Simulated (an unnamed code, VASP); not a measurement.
# ZnSe in two plane-wave programs

Wanted: the spread between two codes on one cell, functional and k mesh. The cell is taken from a series of runs on this material, whose earlier steps may have relaxed or scaled it; both programs get it as it stands.

Main program and level: unnamed code; plane waves, with VASP 6.6.1 beside it; zone-centre phonons at PBEsol.

### Step 1. Starting point

The cell holds 2 atoms: 1 Zn and 1 Se. Cell: a = 3.910 Å, b = 3.910 Å, c = 24.200 Å, α = 90.0°, β = 90.0°, γ = 120.0°. Vacuum lies along c.

Structure file:

```cif
data_structure
_symmetry_space_group_name_H-M 'P 1'
_symmetry_Int_Tables_number 1
_cell_length_a 3.9105
_cell_length_b 3.9105
_cell_length_c 24.2000
_cell_angle_alpha 90.000
_cell_angle_beta 90.000
_cell_angle_gamma 120.000
_cell_volume 320.48
loop_
_atom_site_label
_atom_site_type_symbol
_atom_site_fract_x
_atom_site_fract_y
_atom_site_fract_z
_atom_site_occupancy
Zn1 Zn 0.33333 0.66667 0.42213 1
Se2 Se 0.66667 0.33333 0.40432 1
```

### Step 2. VASP: zone-centre phonons, PBEsol

Second derivatives magnify differences that forces hide, and they need a tight electronic threshold.

Lines of VASP's logs that name or quote its potential files are left out.

Input file INCAR:

```
SYSTEM = ZnSe
PREC = Accurate
ENCUT = 500
EDIFF = 1E-08
NELM = 120
ISMEAR = 0
SIGMA = 0.01
LREAL = .FALSE.
ALGO = Normal
GGA = PS
NBANDS = 15
LORBIT = 11
LWAVE = .FALSE.
LCHARG = .FALSE.
ISIF = 2
IBRION = 8
LASPH = .TRUE.
GGA_COMPAT = .FALSE.
EFERMI = MIDGAP
NELMDL = -8
KPAR = 2
```

Input file POSCAR:

```
ZnSe
1.0
    3.9104682492      0.0000000000      0.0000000000
   -1.9552341246      3.3865648445      0.0000000000
    0.0000000000      0.0000000000     24.2000000000
Zn Se
1 1
Direct
    0.3333333333      0.6666666667      0.4221251920
    0.6666666666      0.3333333334      0.4043210890
```

Input file KPOINTS:

```
Automatic mesh
0
Gamma
9 9 1
0 0 0
```

Potentials, in the order of the species: Zn and Se (PBE family, release 64).

Command:

```bash
$ mpirun -np 2 vasp_std
```

Numbers of over 12 decimals in the logs are rounded to 6 here.

The program printed:

```text
[banner, memory and clock lines left out]
running    2 mpi-ranks, on    1 nodes
 distrk:  each k-point on    1 cores,    2 groups
 distr:  one band on    1 cores,    1 groups

 POSCAR found type information on POSCAR ZnSe
 POSCAR found :  2 types and       2 ions
|                                                                             |
|               ----> ADVICE to this user running VASP <----                  |
|                                                                             |
|     You enforced a specific xc type in the INCAR file but a different       |
|     [... a line on the potential file left out ...]
|     I HOPE YOU KNOW WHAT YOU ARE DOING!                                     |
|                                                                             |

 LDA part: xc-table for (Slater+PW92), standard interpolation
 POSCAR, INCAR and KPOINTS ok, starting setup
 FFT: planning ... GRIDC
 FFT: planning ... GRID_SOFT
 FFT: planning ... GRID
 WAVECAR not read
 entering main loop
       N       E                     dE             d eps       ncg     rms          rms(c)
DAV:   1     0.955910762178E+02    0.95591E+02   -0.59236E+03   360   0.807E+02
DAV:   2     0.520182493630E+01   -0.90389E+02   -0.85627E+02   445   0.184E+02
DAV:   3    -0.624318204731E+01   -0.11445E+02   -0.11376E+02   424   0.619E+01
DAV:   4    -0.655591615944E+01   -0.31273E+00   -0.31236E+00   451   0.116E+01
DAV:   5    -0.656096732806E+01   -0.50512E-02   -0.50507E-02   458   0.132E+00
DAV:   6    -0.656106877677E+01   -0.10145E-03   -0.10145E-03   472   0.205E-01
DAV:   7    -0.656107133909E+01   -0.25623E-05   -0.25623E-05   451   0.323E-02
DAV:   8    -0.656107141321E+01   -0.74114E-07   -0.74167E-07   472   0.582E-03    0.556E+00
DAV:   9    -0.612025005692E+01    0.44082E+00   -0.11569E+00   531   0.311E+01    0.412E+00
DAV:  10    -0.609278241746E+01    0.27468E-01   -0.49421E-01   486   0.521E+00    0.136E+00
DAV:  11    -0.609012987934E+01    0.26525E-02   -0.10752E-02   472   0.898E-01    0.319E-01
DAV:  12    -0.608937135962E+01    0.75852E-03   -0.46634E-03   465   0.703E-01    0.907E-02
DAV:  13    -0.608941512498E+01   -0.43765E-04   -0.44504E-04   451   0.328E-01    0.485E-02
DAV:  14    -0.608940165720E+01    0.13468E-04   -0.22309E-04   451   0.162E-01    0.186E-02
[...]
DAV:  23    -0.608982846321E+01   -0.40304E-05   -0.14868E-07   423   0.117E-03    0.198E-04
DAV:  24    -0.608982938500E+01   -0.92179E-06   -0.11048E-08   402   0.737E-04    0.159E-04
DAV:  25    -0.608983021419E+01   -0.82919E-06   -0.31735E-08   360   0.619E-04    0.119E-04
DAV:  26    -0.608983029905E+01   -0.84860E-07   -0.56244E-10   369   0.429E-04    0.976E-05
DAV:  27    -0.608983041272E+01   -0.11367E-06   -0.15378E-09   335   0.202E-04    0.373E-05
DAV:  28    -0.608983043106E+01   -0.18334E-07    0.63324E-10   334   0.761E-05    0.224E-05
DAV:  29    -0.608983044406E+01   -0.13009E-07    0.67651E-10   313   0.959E-05    0.152E-05
DAV:  30    -0.608983044551E+01   -0.14495E-08    0.85710E-10   341   0.441E-05
   1 F= -.60898304E+01 E0= -.60898304E+01  d E =0.000000E+00
 Linear response reoptimize wavefunctions to high precision
DAV:   1    -0.608983044656E+01   -0.10423E-08    0.88072E-10   313   0.313E-05
DAV:   2    -0.608983044651E+01    0.42746E-10    0.88587E-10   362   0.603E-06
 Linear response DOF=           4
 Linear response progress:
  Degree of freedom:   1/  4
       N       E                     dE             d eps       ncg     rms          rms(c)
RMM:   1    -0.211531925727E+00   -0.21153E+00   -0.34027E-03  1790   0.203E+00
RMM:   2    -0.210242752622E+00    0.12892E-02   -0.29838E-03  1862   0.438E-01    0.118E-01
RMM:   3    -0.210071829592E+00    0.17092E-03   -0.13350E-04  2031   0.740E-02    0.718E-02
RMM:   4    -0.209844515494E+00    0.22731E-03   -0.29077E-05  2286   0.378E-02    0.290E-03
RMM:   5    -0.209856302170E+00   -0.11787E-04   -0.13577E-06  2341   0.714E-03    0.175E-03
RMM:   6    -0.209867879718E+00   -0.11578E-04   -0.41750E-07  2482   0.327E-03    0.327E-04
RMM:   7    -0.209867046763E+00    0.83296E-06   -0.68683E-08  2486   0.700E-04    0.164E-04
RMM:   8    -0.209865510202E+00    0.15366E-05   -0.22959E-08  2376   0.489E-04    0.283E-05
RMM:   9    -0.209865556236E+00   -0.46034E-07   -0.61889E-09  2512   0.110E-04    0.134E-05
RMM:  10    -0.209865667377E+00   -0.11114E-06   -0.37778E-09  2388   0.513E-05    0.228E-06
RMM:  11    -0.209865658226E+00    0.91505E-08   -0.12916E-09  2379   0.230E-05    0.161E-06
 first order change of Fermi-energy  -0.92480E+00
 force on displaced ion       1 direction 1 : -11.322   0.001  -0.000
 Linear response progress:
  Degree of freedom:   2/  4
       N       E                     dE             d eps       ncg     rms          rms(c)
RMM:   1    -0.218898696338E+00   -0.21890E+00    0.12161E-02   504   0.226E+00
RMM:   2    -0.218770737481E+00    0.12796E-03   -0.16347E-03   553   0.280E-01    0.738E-02
RMM:   3    -0.218498388072E+00    0.27235E-03   -0.86065E-05   592   0.851E-02    0.490E-02
RMM:   4    -0.218214976696E+00    0.28341E-03   -0.59956E-05   672   0.568E-02    0.674E-03
RMM:   5    -0.218205528570E+00    0.94481E-05   -0.37795E-06   650   0.147E-02    0.371E-03
RMM:   6    -0.218223375789E+00   -0.17847E-04   -0.13125E-06   678   0.626E-03    0.112E-03
RMM:   7    -0.218222581637E+00    0.79415E-06   -0.80281E-08   656   0.188E-03    0.898E-04
RMM:   8    -0.218225927160E+00   -0.33455E-05   -0.50340E-07   673   0.291E-03    0.429E-04
RMM:   9    -0.218227984762E+00   -0.20576E-05   -0.66223E-08   687   0.916E-04    0.365E-04
RMM:  10    -0.218232870121E+00   -0.48854E-05   -0.25327E-07   669   0.126E-03    0.143E-04
RMM:  11    -0.218233748972E+00   -0.87885E-06   -0.33755E-08   730   0.462E-04    0.949E-05
RMM:  12    -0.218234098958E+00   -0.34999E-06   -0.51141E-08   675   0.489E-04    0.482E-05
RMM:  13    -0.218233671690E+00    0.42727E-06   -0.97434E-09   732   0.201E-04    0.237E-05
RMM:  14    -0.218233495053E+00    0.17664E-06   -0.43348E-09   728   0.128E-04    0.160E-05
RMM:  15    -0.218233615047E+00   -0.11999E-06   -0.88425E-10   732   0.609E-05    0.855E-06
RMM:  16    -0.218233664240E+00   -0.49193E-07   -0.69937E-10   732   0.496E-05    0.484E-06
RMM:  17    -0.218233662064E+00    0.21759E-08   -0.34877E-10   737   0.354E-05    0.347E-06
 first order change of Fermi-energy   0.87057E+00
 force on displaced ion       1 direction 3 :   0.000  -0.000  -1.357
 Linear response progress:
  Degree of freedom:   3/  4
       N       E                     dE             d eps       ncg     rms          rms(c)
RMM:   1    -0.822534731558E-01   -0.82253E-01    0.12809E-01  3066   0.188E+00
RMM:   2    -0.815198279977E-01    0.73365E-03   -0.49055E-03  2035   0.606E-01    0.153E-01
RMM:   3    -0.818088819834E-01   -0.28905E-03   -0.46088E-04  2024   0.151E-01    0.828E-02
RMM:   4    -0.821914123354E-01   -0.38253E-03   -0.11022E-04  2278   0.603E-02    0.107E-02
RMM:   5    -0.822035047580E-01   -0.12092E-04   -0.57202E-06  2329   0.157E-02    0.547E-03
RMM:   6    -0.821919765413E-01    0.11528E-04   -0.93417E-08  2315   0.487E-03    0.190E-03
RMM:   7    -0.821946045891E-01   -0.26280E-05   -0.36077E-07  2233   0.152E-03    0.560E-04
RMM:   8    -0.821988044719E-01   -0.41999E-05    0.37171E-08  2310   0.741E-04    0.849E-05
RMM:   9    -0.821991044642E-01   -0.29999E-06   -0.45511E-08  2405   0.251E-04    0.311E-05
RMM:  10    -0.821992623770E-01   -0.15791E-06    0.24596E-08  2380   0.901E-05    0.113E-05
RMM:  11    -0.821993927969E-01   -0.13042E-06   -0.16937E-08  2265   0.429E-05    0.103E-05
RMM:  12    -0.821993735255E-01    0.19271E-07    0.65199E-09  2358   0.219E-05    0.120E-06
RMM:  13    -0.821993784885E-01   -0.49630E-08   -0.53019E-09  2181   0.125E-05    0.644E-07
 first order change of Fermi-energy   0.92477E+00
 force on displaced ion       2 direction 1 : -11.423   0.001   0.000
 Linear response progress:
  Degree of freedom:   4/  4
       N       E                     dE             d eps       ncg     rms          rms(c)
RMM:   1    -0.113353549040E+00   -0.11335E+00    0.92093E-02   854   0.146E+00
RMM:   2    -0.113038435281E+00    0.31511E-03   -0.16692E-03   587   0.325E-01    0.712E-02
RMM:   3    -0.113093866564E+00   -0.55431E-04   -0.17558E-04   652   0.974E-02    0.445E-02
RMM:   4    -0.113172305399E+00   -0.78439E-04   -0.77670E-05   707   0.468E-02    0.136E-02
RMM:   5    -0.113158936099E+00    0.13369E-04   -0.36370E-06   622   0.150E-02    0.617E-03
RMM:   6    -0.113147332383E+00    0.11604E-04   -0.91718E-07   661   0.772E-03    0.150E-03
RMM:   7    -0.113144575151E+00    0.27572E-05   -0.17454E-07   687   0.217E-03    0.562E-04
RMM:   8    -0.113143110146E+00    0.14650E-05   -0.78243E-08   682   0.105E-03    0.412E-04
RMM:   9    -0.113138085198E+00    0.50249E-05   -0.19939E-07   697   0.134E-03    0.236E-04
RMM:  10    -0.113137376086E+00    0.70911E-06   -0.37721E-08   657   0.654E-04    0.158E-04
RMM:  11    -0.113137150986E+00    0.22510E-06   -0.35436E-08   665   0.500E-04    0.701E-05
RMM:  12    -0.113137571800E+00   -0.42081E-06   -0.24685E-08   739   0.318E-04    0.557E-05
RMM:  13    -0.113137624573E+00   -0.52772E-07   -0.57082E-09   668   0.148E-04    0.240E-05
RMM:  14    -0.113137498721E+00    0.12585E-06   -0.33619E-09   735   0.114E-04    0.174E-05
RMM:  15    -0.113137629872E+00   -0.13115E-06   -0.73378E-10   727   0.632E-05    0.108E-05
RMM:  16    -0.113137632320E+00   -0.24476E-08   -0.35912E-10   743   0.344E-05    0.612E-06
 first order change of Fermi-energy  -0.86972E+00
 force on displaced ion       2 direction 3 :   0.000  -0.000  -1.308
 Linear response finished
```

Parts of OUTCAR (step 2):

```text
ion  position               nearest neighbor table
   1  0.333  0.667  0.422-   2 2.30   2 2.30   2 2.30
   2  0.667  0.333  0.404-   1 2.30   1 2.30   1 2.30

  LATTYP: Found a hexagonal cell.
 ALAT       =     3.9104682492
 C/A-ratio  =     6.1885171948

 Subroutine GETGRP returns: Found  6 space group operations
 (whereof  6 operations were pure point group operations)

The static configuration has the point symmetry C_3v.

 Found     12 irreducible k-points:

   k-points           NKPTS =     12   k-points in BZ     NKDIM =     12   number of bands    NBANDS=     15

   dimension x,y,z NGX =    30 NGY =   30 NGZ =  180
   dimension x,y,z NGXF=    60 NGYF=   60 NGZF=  360

   ENCUT  =  500.0 eV  36.75 Ry    6.06 a.u.   7.13  7.13 44.12*2*pi/ulx,y,z

   NELECT =      18.0000    total number of electrons

 k-points in reciprocal lattice and weights: Automatic mesh
   0.00000000  0.00000000  0.00000000       0.012
   0.11111111 -0.00000000  0.00000000       0.074
   0.22222222  0.00000000  0.00000000       0.074
   0.33333333 -0.00000000  0.00000000       0.074
   0.44444444  0.00000000  0.00000000       0.074
   0.11111111  0.11111111  0.00000000       0.074
   0.22222222  0.11111111  0.00000000       0.148
   0.33333333  0.11111111  0.00000000       0.148
   0.44444444  0.11111111  0.00000000       0.074
   0.22222222  0.22222222  0.00000000       0.074
   0.33333333  0.22222222  0.00000000       0.148
   0.33333333  0.33333333  0.00000000       0.025

 average (electrostatic) potential at core
       1 -43.0224       2 -61.6268

  Total        1.7824669      1.7824669      0.0043125      0.0000000      0.0000000      0.0000000
  in kB        8.9110429      8.9110429      0.0215593      0.0000000      0.0000000      0.0000000
  external PRESSURE =       5.9478817 kB  Pullay stress =       0.0000000 kB

  energy-cutoff  :      500.00
  volume of cell :      320.48
      direct lattice vectors                 reciprocal lattice vectors
     3.910468249  0.000000000  0.000000000     0.255723851  0.147642234  0.000000000
    -1.955234125  3.386564845  0.000000000     0.000000000  0.295284468  0.000000000
     0.000000000  0.000000000 24.200000000     0.000000000  0.000000000  0.041322314

 POSITION                                       TOTAL-FORCE (eV/Angst)
 -----------------------------------------------------------------------------------
     -0.00000      2.25771     10.21543        -0.000000      0.000000      0.025176
      1.95523      1.12885      9.78457         0.000000     -0.000000     -0.025176
 -----------------------------------------------------------------------------------
    total drift:                                0.000001     -0.000001      0.000127

 Eigenvectors and eigenvalues of the dynamical matrix
 ----------------------------------------------------

   1 f  =    8.813347 THz    55.375890 2PiTHz  293.981600 cm-1    36.449057 meV
             X         Y         Z           dx          dy          dz
     -0.000000  2.257710 10.215430    -0.000000    0.738115    0.000000
      1.955234  1.128855  9.784570    -0.000000   -0.674675    0.000000

   2 f  =    8.813347 THz    55.375890 2PiTHz  293.981600 cm-1    36.449057 meV
             X         Y         Z           dx          dy          dz
     -0.000000  2.257710 10.215430     0.738115   -0.000000   -0.000000
      1.955234  1.128855  9.784570    -0.674675   -0.000000    0.000000

   3 f  =    3.019843 THz    18.974236 2PiTHz  100.731132 cm-1    12.489063 meV
             X         Y         Z           dx          dy          dz
     -0.000000  2.257710 10.215430     0.000000   -0.000000    0.745741
      1.955234  1.128855  9.784570     0.000000    0.000000   -0.666236

   4 f/i=    0.019389 THz     0.121822 2PiTHz    0.646736 cm-1     0.080185 meV
             X         Y         Z           dx          dy          dz
     -0.000000  2.257710 10.215430     0.674675    0.000000    0.000000
      1.955234  1.128855  9.784570     0.738115    0.000000    0.000000

   5 f/i=    0.019389 THz     0.121822 2PiTHz    0.646736 cm-1     0.080185 meV
             X         Y         Z           dx          dy          dz
     -0.000000  2.257710 10.215430     0.000000   -0.674675   -0.000000
      1.955234  1.128855  9.784570     0.000000   -0.738115    0.000000

   6 f/i=    0.027708 THz     0.174092 2PiTHz    0.924227 cm-1     0.114589 meV
             X         Y         Z           dx          dy          dz
     -0.000000  2.257710 10.215430     0.000000    0.000000   -0.666236
      1.955234  1.128855  9.784570     0.000000    0.000000   -0.745741

 ELASTIC MODULI CONTR FROM IONIC RELAXATION (kBar)
 Direction    XX          YY          ZZ          XY          YZ          ZX
 --------------------------------------------------------------------------------
 XX        -132.0058    -14.2050     -9.5048      0.0000    -23.5978     -0.0000
 YY         -14.2050   -132.0058     -9.5048     -0.0000     23.5978      0.0000
 ZZ          -9.5048     -9.5048     -1.2358      0.0000      0.0000      0.0000
 XY           0.0000     -0.0000      0.0000    -58.9004      0.0000    -26.2060
 YZ         -23.5978     23.5978      0.0000      0.0000     -9.4542      0.0000
 ZX          -0.0000      0.0000      0.0000    -26.2060      0.0000    -11.6596
 --------------------------------------------------------------------------------
```

The gap is read on the k-mesh alone, so it is an upper bound where the band edges lie off the mesh. Energies printed during the response cycles are not total energies of the cell. The PAW data sets were made with PBE, which is usual practice but a small mismatch for other functionals.

(Part 1 of 2 ends here.)

[Lines on the potential files, build, host, timing and source positions are cut from VASP's logs without a mark.]

[Logs are printed without paths, hosts, clocks, repeated set-up lines and the standing remarks that a program may print on its own settings, such as how far it seeks lower states.]

[Hosts, paths, dates, database ids (printed as entryN), source tags and the programs' standing remarks are cut or masked in the printed files.]
